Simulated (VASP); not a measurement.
Consider the following.

```yaml
crystal:
  lattice:
    - [1.65639, -2.82052, 0.00000]
    - [1.57250, 2.77209, 0.00000]
    - [0.00000, 0.00000, 5.17331]
  atoms:
    - { symbol: Zr, position: [0.32608, 0.65816, 0.25000] }
    - { symbol: Zr, position: [0.67392, 0.34184, 0.75000] }
```

Level of theory: PBE GGA, VASP's PBE PAW potentials (set 64) (plane waves; VASP 6.6.1). Settings: 480 eV cut-off, 12×12×8 Γ-centred mesh, first-order Methfessel-Paxton smearing of 0.10 eV, potentials Zr_sv.

**Question.** Give the stress tensor in GPa (positive for a compressed cell).

**Answer.** 
```
 0.25   1.09   0.00
 1.09   0.59   0.00
 0.00   0.00  -0.04
```
The pressure is its mean diagonal, 0.27 GPa.

The compound is Zr in the hcp structure. This cell was strained or had an atom moved on purpose. Symmetry was kept, so distortions that lower it aren't found.
